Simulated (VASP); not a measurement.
Given:

```xyz
2
Lattice="0.0000 2.0277 2.0277 2.0277 0.0000 2.0277 2.0277 2.0277 0.0000" Properties=species:S:1:pos:R:3 pbc="T T T"
Li     0.0000     0.0000     0.0000
F      2.0277     2.0277     2.0277
```

These are PBE GGA, VASP's PBE PAW potentials (set 64) (plane waves; VASP 6.6.1) values and carry that method's errors. Numerical set-up: 600 eV cut-off, 10×10×10 Γ-centred mesh, Gaussian smearing of 0.050 eV, potentials Li_sv F.

Each row applies one change to this cell, which was relaxed at other settings and keeps the small stress of the first row; at a fixed cut-off the stress holds a Pulay part, so where a strain changes the volume, the integrated stress can miss ΔE by about as much as ΔE itself. Stress is in GPa, positive when the cell is compressed; gaps are those on the k-mesh, and 0.00 means metallic.

```json
[
 {"change": "none", "ΔE (meV/atom)": "0.0", "σxx": "-0.14", "σyy": "-0.14", "σzz": "-0.14", "largest shear component, with its sign (GPa)": "0.00", "gap (eV)": "8.91"},
 {"change": "uniaxial strain of +2.0 % along y", "ΔE (meV/atom)": "0.4", "σxx": "-1.01", "σyy": "-2.15", "σzz": "-1.01", "largest shear component, with its sign (GPa)": "0.00", "gap (eV)": "8.71"},
 {"change": "shear strain γ_xy = -1.0 %", "ΔE (meV/atom)": "0.2", "σxx": "-0.14", "σyy": "-0.14", "σzz": "-0.15", "largest shear component, with its sign (GPa)": "0.61", "gap (eV)": "8.88"},
 {"change": "shear strain γ_xy = -1.5 %", "ΔE (meV/atom)": "0.4", "σxx": "-0.13", "σyy": "-0.13", "σzz": "-0.15", "largest shear component, with its sign (GPa)": "0.91", "gap (eV)": "8.87"},
 {"change": "biaxial strain of -0.5 % in the yz plane", "ΔE (meV/atom)": "0.5", "σxx": "0.32", "σyy": "0.69", "σzz": "0.69", "largest shear component, with its sign (GPa)": "0.00", "gap (eV)": "8.99"},
 {"change": "shear strain γ_xz = +4.0 %", "ΔE (meV/atom)": "2.5", "σxx": "-0.05", "σyy": "-0.22", "σzz": "-0.05", "largest shear component, with its sign (GPa)": "-2.44", "gap (eV)": "8.80"},
 {"change": "shear strain γ_xz = -4.0 %", "ΔE (meV/atom)": "2.5", "σxx": "-0.05", "σyy": "-0.22", "σzz": "-0.05", "largest shear component, with its sign (GPa)": "2.44", "gap (eV)": "8.80"}
]
```

Failed runs are left out, and for metals the shear rows, which the mesh's noise covers.

The compound is LiF in the rock salt structure.
